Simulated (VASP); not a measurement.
VASP runs on TiSe₂ (1T layered) share one base input (PBE GGA, plane waves, VASP's PBE PAW potentials (set 64)) and change the settings named in each case.

**POSCAR**
```
TiSe2
1
    1.7700000000    -3.0657300000     0.0000000000
    1.7700000000     3.0657300000     0.0000000000
    0.0000000000     0.0000000000     6.0100000000
Ti Se
1 2
Direct
  0.0000000000   0.0000000000   0.0000000000
  0.3333330000   0.6666670000   0.2550000000
  0.6666670000   0.3333330000   0.7450000000
```

**KPOINTS**
```
Automatic mesh
0
Gamma
8 8 4
0 0 0
```

### INCAR
```
# general
SYSTEM  = TiSe2
PREC    = Accurate
ENCUT   = 550   # plane-wave cut-off (eV)
LREAL   = F
LASPH   = T

# electronic loop
EDIFF   = 1E-7
NELM    = 100   # most electronic steps
ALGO    = Normal
LMAXMIX = 4   # l cut-off of mixed one-centre charges

# smearing
ISMEAR  = 1
SIGMA   = 0.1

# functional
GGA     = PE   # PBE

# ions
ISIF    = 2   # forces and stress, cell fixed

# output
LWAVE   = F
LCHARG  = F
```

POTCAR, in this order: Ti_sv Se (PBE.64 set). Program: vasp_std.

```tsv
change	P (GPa)	electronic steps
base run	1.26	17
NBANDS = 13, NEDOS = 601	1.26	16
NBANDS = 14, NEDOS = 601	1.26	16
NBANDS = 16, NEDOS = 601	1.26	17
NBANDS = 20, NEDOS = 601	1.26	16
NBANDS = 28, NEDOS = 601	1.27	16
NBANDS = 44, NEDOS = 601	1.26	18
NBANDS = 76, NEDOS = 601	1.25	16
NBANDS = 140, NEDOS = 601	1.26	17
```

The compound is TiSe2 in the 1T layered structure. The cell was not relaxed at this level.
